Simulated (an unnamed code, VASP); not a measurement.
# Cross-check of Ge24PH11 (Ge(100), buckled dimers) between VASP and the unnamed code

Wanted: the spread between two codes on one cell, functional and k mesh.

Main program and level: unnamed code; plane waves, with VASP 6.6.1 beside it; single point at RPBE.

### Step 1. Starting point

The cell holds 36 atoms: 24 Ge, 11 H and 1 P. Its edges and angles: a = 8.089 Å, b = 8.089 Å, c = 25.884 Å, α = 90.0°, β = 90.0°, γ = 90.0°. It derives from Ge. As first built, before any earlier steps moved the atoms (in the runner's words): six layers of Ge with buckled dimers on top and H below. Vacuum lies along c.

### Step 2. The unnamed code: single point, RPBE

The unnamed code runs on its default PAW (the set named soft_2) files.

With cell and atoms fixed, the geometry can't cause a difference; cores, projectors, grids and the points listed under the comparison can.

input.yaml reads:

```yaml
crystal:
  lattice:
    - [8.0893015768, 0.0, 0.0]
    - [0.0, 8.0893015768, 0.0]
    - [0.0, 0.0, 25.8841345353]
  atoms:
    - { symbol: Ge, position: [0.0, 0.0, 0.32979353] }
    - { symbol: Ge, position: [0.5, 0.0, 0.32979353] }
    - { symbol: Ge, position: [0.0, 0.5, 0.32979353] }
    - { symbol: Ge, position: [0.5, 0.5, 0.32979353] }
    - { symbol: Ge, position: [0.25, 0.0, 0.38503972] }
    - { symbol: Ge, position: [0.75, 0.0, 0.38503972] }
    - { symbol: Ge, position: [0.25, 0.5, 0.38503972] }
    - { symbol: Ge, position: [0.75, 0.5, 0.38503972] }
    - { symbol: Ge, position: [0.2499388052, 0.2493811037, 0.4381847233] }
    - { symbol: Ge, position: [0.7499492161, 0.2495437701, 0.4378004511] }
    - { symbol: Ge, position: [0.2500130299, 0.7493046649, 0.4428291978] }
    - { symbol: Ge, position: [0.7499118515, 0.7514458087, 0.4425413966] }
    - { symbol: Ge, position: [0.9987269144, 0.2525568162, 0.4915635277] }
    - { symbol: Ge, position: [0.5011307853, 0.2526484987, 0.4915302585] }
    - { symbol: Ge, position: [0.9994105303, 0.7532891583, 0.4999091628] }
    - { symbol: Ge, position: [0.5005537695, 0.7534707582, 0.4999525456] }
    - { symbol: Ge, position: [0.0175641324, 0.0127023944, 0.5535661207] }
    - { symbol: Ge, position: [0.4830387228, 0.0129136142, 0.5535460296] }
    - { symbol: Ge, position: [0.9821492161, 0.490851556, 0.5517210912] }
    - { symbol: Ge, position: [0.5178102595, 0.4909207811, 0.5516931203] }
    - { symbol: Ge, position: [0.2503113884, 0.0779587265, 0.6178848486] }
    - { symbol: Ge, position: [0.7503694445, 0.1276953854, 0.5832952854] }
    - { symbol: Ge, position: [0.2500183949, 0.3897206587, 0.5893746145] }
    - { symbol: Ge, position: [0.7499303648, 0.4280575773, 0.616116] }
    - { symbol: H, position: [0.0, 0.14087743, 0.28975278] }
    - { symbol: H, position: [0.0, 0.85912257, 0.28975278] }
    - { symbol: H, position: [0.5, 0.14087743, 0.28975278] }
    - { symbol: H, position: [0.5, 0.85912257, 0.28975278] }
    - { symbol: H, position: [0.0, 0.64087743, 0.28975278] }
    - { symbol: H, position: [0.0, 0.35912257, 0.28975278] }
    - { symbol: H, position: [0.5, 0.64087743, 0.28975278] }
    - { symbol: H, position: [0.5, 0.35912257, 0.28975278] }
    - { symbol: H, position: [0.2499491583, 0.4087999123, 0.7183489539] }
    - { symbol: H, position: [0.3844901609, 0.6220558405, 0.6899540932] }
    - { symbol: H, position: [0.1154122193, 0.6220601539, 0.6899532411] }
    - { symbol: P, position: [0.249963609, 0.5187860767, 0.6754793994] }
hamiltonian:
  xc: rpbe
  pseudopotentials: { kind: paw }
kpoints:
  mp_grid: { grid: [3, 3, 1] }
scf:
  occupations: { method: gaussian, width: 0.05 }
  n_extra_bands: 13
efield:
  axis: 3
  dipole_correction: true
  ramp_width: 0.04
output:
  forces: true
  eigenvalues: true
```

Run with:

```bash
> dft run input.yaml --threads 8 --pin off --max-ram 18432MiB --backend cpu --events-out ev --progress --plain --runs-dir out
```

Numbers of over 12 decimals in the logs are rounded to 6 here.

The program printed:

```text
scf.n_extra_bands = 13 over 176 filled bands (N_el = 352.0): the run solves 189 bands
Engine: dft, aarch64-unknown-linux-gnu
Pseudopotentials: kind: paw
Pseudopotential: Ge, paw, valence charge 14, recommended cutoff 420 eV (normal), Ge.paw
Pseudopotential: H, paw, valence charge 1, recommended cutoff 420 eV (normal), H.paw
Pseudopotential: P, paw, valence charge 5, recommended cutoff 420 eV (normal), P.paw
Functional definition: RPBE
  parameter kappa = 0.804
  parameter beta = 0.066725
  exchange = rpbe_x(kappa = kappa, mu = beta*pi^2/3)
  correlation = pbe_c(beta = beta)
Crystal: 36 atoms, lattice volume = 1693.775 Å³
Basis set: ecut = 420 eV, 33151 PW (Γ), exchange–correlation on 120×120×360 points (8 copies of the dense FFT grid, shifted against one another)
Bands: 189, of which v1, the nominal top of the filled ones, is band 176 counted from 1 (175 counted from 0)
Symmetry: 1 space group operations
Space group: P1 (ITA 1), of the structure as read, at distance tolerance 1.2e-4 Å
k-points: 5 of 9 (time reversal used)
Non-local potential: Ge, projectors of the file, l = 0: 2, l = 1: 2, l = 2: 3, l = 3: 1
Non-local potential: H, projectors of the file, l = 0: 2, l = 1: 1
Non-local potential: P, projectors of the file, l = 0: 2, l = 1: 2, l = 2: 2
PAW form: soft (Blöchl's): semilocal exchange-correlation on the pseudo side does not see the compensation charge
PAW frozen core: Ge, regenerated for the run's functional, and the local potential with it (the file was generated under x = pbe(κ = 0.804, μ = 0.219515), c = pbe(β = 0.066725))
PAW frozen core: P, regenerated for the run's functional, and the local potential with it (the file was generated under x = pbe(κ = 0.804, μ = 0.219515), c = pbe(β = 0.066725))
PAW one-centre angular grid: Ge, 590 points (default); XC on 64 Gauss nodes
PAW one-centre angular grid: H, 110 points (default); XC on 64 Gauss nodes
PAW one-centre angular grid: P, 110 points (default); XC on 64 Gauss nodes
Initial density: superposition of atomic densities (neutral atoms: chi_scale 0, normalization atom), corrected by the library's trained network
Initial wavefunctions: pseudopotential atomic-orbital guess
Functional: x = rpbe, c = pbe(β = 0.066725)
SCF iter   1: F=—  HF=-104146.957633 eV  |F-HF|=—  |Δ(HF+E_count)|=         —  Δρ=2.58e-3  dr2=5.10e-1  ethr=1.77e-3  p=0.205 e·Å  D=2.19e-2 V/Å  ΔV_dip=-0.57 eV  dr2_dipole=2.09e-1  V_vac-E_F(+/−)=3.96/4.53 eV  ⟨swp⟩=7.2  Hψ=3940  notcnv=0
efield: sawtooth ramp at fractional position 0.9841 (placed from the atoms, in the widest stretch of the axis that holds none; the zero of the levels goes with the place), width 0.0400; the density the first Hamiltonian is built on has a dipole p = 0.205 e·Å; the dipole correction subtracts the counter field D = 2.19e-2 V/Å, which shifts the + side's vacuum level by -0.57 eV against the − side's; the planar-averaged density in the ramp window peaks in size at 1.9e-5 e/Å³
preconditioner: auto → Resta (q_TF=auto, 2.100 Å⁻¹)  ε∞=1.7  [insulator: Δε(μ)=0.445 eV  Ē_g=20.198 eV  σ=0.050 eV  W_gap=1.00  n_scr=260 (ndim 8)  ℏωp=16.9 eV  f_vac=0.586  D(μ)=0.00/eV (n_scr^D=0)  ε∞_Penn≈1.7  vacuum switching on, ρ_ref=3.0e-2 e/Å³]
SCF iter   2: F=—  HF=-104147.220391 eV  |F-HF|=—  |Δ(HF+E_count)|=   2.63e-1  Δρ=3.04e-3  dr2=3.63e0  ethr=1.45e-4  p=0.879 e·Å  D=9.39e-2 V/Å  ΔV_dip=-2.43 eV  dr2_dipole=1.67e0  V_vac-E_F(+/−)=2.87/5.30 eV  ⟨swp⟩=4.2  Hψ=2016  notcnv=0  defer=37
preconditioner: auto → LDOS  [insulator: Δε(μ)=0.077 eV  Ē_g=19.879 eV  σ=0.050 eV  W_gap=0.70  n_scr=260 (ndim 8)  ℏωp=16.9 eV  f_vac=0.587  D(μ)=4.26/eV (n_scr^D=4)  ε∞_Penn≈1.7  β→1.0]
SCF iter   3: F=—  HF=-104146.877471 eV  |F-HF|=—  |Δ(HF+E_count)|=   3.43e-1  Δρ=1.23e-3  dr2=8.89e-2  ethr=1.45e-4  p=0.498 e·Å  D=5.32e-2 V/Å  ΔV_dip=-1.38 eV  dr2_dipole=1.44e-3  V_vac-E_F(+/−)=3.16/4.53 eV  ⟨swp⟩=3.4  Hψ=1552  notcnv=0  defer=34
SCF iter   4: F=—  HF=-104146.854130 eV  |F-HF|=—  |Δ(HF+E_count)|=   2.33e-2  Δρ=4.62e-4  dr2=1.64e-2  ethr=2.52e-5  p=0.458 e·Å  D=4.89e-2 V/Å  ΔV_dip=-1.27 eV  dr2_dipole=8.70e-4  V_vac-E_F(+/−)=3.34/4.61 eV  ⟨swp⟩=3.6  Hψ=1876  notcnv=0  defer=34
SCF iter   5: F=—  HF=-104146.850461 eV  |F-HF|=—  |Δ(HF+E_count)|=   3.67e-3  Δρ=1.50e-4  dr2=1.71e-3  ethr=4.67e-6  p=0.464 e·Å  D=4.95e-2 V/Å  ΔV_dip=-1.28 eV  dr2_dipole=1.51e-4  V_vac-E_F(+/−)=3.31/4.59 eV  ⟨swp⟩=2.8  Hψ=2079  notcnv=0  defer=34
SCF iter   6: F=—  HF=-104146.850178 eV  |F-HF|=—  |Δ(HF+E_count)|=   2.84e-4  Δρ=4.50e-5  dr2=1.33e-4  ethr=4.87e-7  p=0.472 e·Å  D=5.05e-2 V/Å  ΔV_dip=-1.31 eV  dr2_dipole=4.34e-6  V_vac-E_F(+/−)=3.30/4.60 eV  ⟨swp⟩=3.0  Hψ=1245  notcnv=0  defer=34
SCF iter   7: F=—  HF=-104146.850205 eV  |F-HF|=—  |Δ(HF+E_count)|=   2.73e-5  Δρ=2.07e-5  dr2=3.48e-5  ethr=3.79e-8  p=0.472 e·Å  D=5.04e-2 V/Å  ΔV_dip=-1.31 eV  dr2_dipole=4.30e-6  V_vac-E_F(+/−)=3.29/4.60 eV  ⟨swp⟩=2.8  Hψ=1183  notcnv=0  defer=34
SCF iter   8: F=—  HF=-104146.850255 eV  |F-HF|=—  |Δ(HF+E_count)|=   4.93e-5  Δρ=1.05e-5  dr2=5.60e-6  ethr=9.88e-9  p=0.473 e·Å  D=5.05e-2 V/Å  ΔV_dip=-1.31 eV  dr2_dipole=3.14e-8  V_vac-E_F(+/−)=3.29/4.60 eV  ⟨swp⟩=2.2  Hψ=1172  notcnv=0  defer=34
SCF iter   9: F=—  HF=-104146.850257 eV  |F-HF|=—  |Δ(HF+E_count)|=   2.41e-6  Δρ=4.46e-6  dr2=5.16e-7  ethr=1.59e-9  p=0.473 e·Å  D=5.05e-2 V/Å  ΔV_dip=-1.31 eV  dr2_dipole=3.02e-10  V_vac-E_F(+/−)=3.29/4.60 eV  ⟨swp⟩=3.0  Hψ=1205  notcnv=0  defer=34
SCF iter  10: F=—  HF=-104146.850258 eV  |F-HF|=—  |Δ(HF+E_count)|=   9.38e-7  Δρ=2.05e-6  dr2=1.15e-7  ethr=2.84e-11  p=0.473 e·Å  D=5.05e-2 V/Å  ΔV_dip=-1.31 eV  dr2_dipole=2.00e-9  V_vac-E_F(+/−)=3.29/4.60 eV  ⟨swp⟩=13.6  Hψ=4305  notcnv=0
SCF iter  11: F=-104146.850258 eV  HF=-104146.850258 eV  |F-HF|=6.31e-8  |Δ(HF+E_count)|=   2.66e-7  Δρ=7.51e-7  dr2=8.90e-9  ethr=2.84e-11  p=0.473 e·Å  D=5.05e-2 V/Å  ΔV_dip=-1.31 eV  dr2_dipole=4.43e-10  V_vac-E_F(+/−)=3.29/4.60 eV  ⟨swp⟩=5.0  Hψ=3239  notcnv=0
SCF 1 converged in 11 iterations: F = -104146.850258 eV  dr2 = 8.90e-9
  greatest PAW one-centre occupation: 0.998 electrons in one spin orbital (limit 2), on the Ge atom at site 22 (counted from 0), in its partial waves of l = 2
SCF converged after 11 iterations
Free energy (F): -104146.850258 eV
Harris-Foulkes:  -104146.850258 eV  (|F-HF|=6.31e-8)
Internal energy: -104146.850258 eV  (E = F + TS)
E sigma→0 (E₀):  -104146.850258 eV
Fermi energy:    0.281798 eV
Dipole field:    D = 0.050514 V/Å  (p = 0.472830 e·Å, saw-weighted, corrected)
Work function:   Φ+ = 3.2939 eV   Φ− = 4.6015 eV
Levels:          The Fermi level and band energies are counted from a zero that moves with the ramp; work functions are not
--- Per-component energies (eV) ---
  E_band       = -6321.883464
  E_kinetic    = 2873.960639
  E_local      = -373714.076742  (includes V_loc(G=0)·N_el)
  E_nonlocal   = 10075.718827
  E_hartree    = 181810.370207
  E_xc         = -1966.713465
  E_vxc        = -1720.318337  (∫ρ·V_xc dr)
  E_paw        = -49178.428653  (= ΣΔE_a)
  E_vpaw       = -7474.321795  (= ΣTr[D̂ρ^β])
  E_aug_tail   = -0.006459  (compensation charges beyond the density's cutoff)
  E_efield     = 0.011942  (sawtooth field / dipole correction)
  E_vefield    = 16.420645  (∫n·V_field dr)
  E_ewald      = 125956.709750
  E_core_change = -4.396305  (= ΣΔE_core)
  E_smearing   = -0.000000  (= −TS)
  E_closure    = 0.000000  (closes the sum)
  Σ components = -104146.850258   (vs F -104146.850258, Δ=0.00e0)
--- Forces (eV/Å), atoms counted from 1 ---
  atom   1  Ge    -0.01637774    -0.11094939    -0.28525053
  atom   2  Ge     0.01712321    -0.11039023    -0.28528192
  atom   3  Ge     0.00816331     0.10929314    -0.28815659
  atom   4  Ge    -0.00775304     0.10749882    -0.28810041
  atom   5  Ge    -0.00059667    -0.30029092    -0.28741864
  atom   6  Ge    -0.00030110    -0.24849876    -0.41108276
  atom   7  Ge    -0.00060616     0.22663909    -0.30162763
  atom   8  Ge     0.00029338     0.27939752    -0.29061846
  atom   9  Ge    -0.00163501    -0.01303843    -0.05517377
  atom  10  Ge    -0.00029987     0.01987185    -0.02712548
  atom  11  Ge     0.00042761     0.01684656    -0.03724622
  atom  12  Ge     0.00220961    -0.00380581    -0.00854378
  atom  13  Ge    -0.03546852    -0.01124012     0.06325512
  atom  14  Ge     0.03665023    -0.01277381     0.06491406
  atom  15  Ge     0.02358139     0.00965192     0.01497978
  atom  16  Ge    -0.02411244     0.00455627     0.00921776
  atom  17  Ge     0.01725796    -0.00458191     0.08978705
  atom  18  Ge    -0.01628139    -0.00023447     0.09001737
  atom  19  Ge    -0.06160407    -0.00637531     0.09830874
  atom  20  Ge     0.06174718    -0.00747118     0.09950135
  atom  21  Ge    -0.00123352    -0.02408980     0.09485804
  atom  22  Ge    -0.00288003     0.02265657     0.06601227
  atom  23  Ge    -0.00006334    -0.02311720     0.03294449
  atom  24  Ge     0.00212054    -0.00769331     0.05297051
[...]
atom  29  H      0.00474527     0.25570590     0.18823675
  atom  30  H     -0.00630540    -0.27026067     0.20423837
  atom  31  H     -0.00502764     0.25584750     0.18843144
  atom  32  H      0.00635384    -0.27016665     0.20399433
  atom  33  H      0.00018399     0.03692519     0.03655925
  atom  34  H     -0.02154691    -0.00102112     0.00626519
  atom  35  H      0.02404374    -0.00286524     0.00487345
  atom  36  P     -0.00235193     0.04828693     0.17421094
  max |Σ_I F_I| component: 4.51e-5 eV/Å
--- Band table (eV; the first three rows and the last of 5) ---
  k-point 0: bands = [... 172 lower, -0.6139, -0.3264, -0.2570, -0.0006, 0.4650, 0.9383, 1.1906, 1.3981, ... 9 higher]
  k-point 1: bands = [... 172 lower, -0.5659, -0.4045, -0.1473, 0.0941, 0.5686, 1.2070, 1.5389, 1.7260, ... 9 higher]
  k-point 2: bands = [... 172 lower, -0.6540, -0.4117, -0.3514, -0.2989, 0.9092, 1.2155, 1.5843, 1.7234, ... 9 higher]
  k-point 4: bands = [... 172 lower, -0.9024, -0.8347, -0.4592, -0.2802, 1.0652, 1.7333, 1.9125, 2.0571, ... 9 higher]
```

Elapsed: 51 s, on 8 threads of Arm Neoverse V1, shared host; peak memory 6.7 GiB; 6.7 min of CPU time.

[end of part 1 of 2]

[Lines on the potential files, build, host, timing and source positions are cut from VASP's logs without a mark.]

[Logs are printed without paths, hosts, clocks, repeated set-up lines and the standing remarks that a program may print on its own settings, such as how far it seeks lower states.]

[Hosts, paths, dates, database ids (printed as entryN), source tags and the programs' standing remarks are cut or masked in the printed files.]
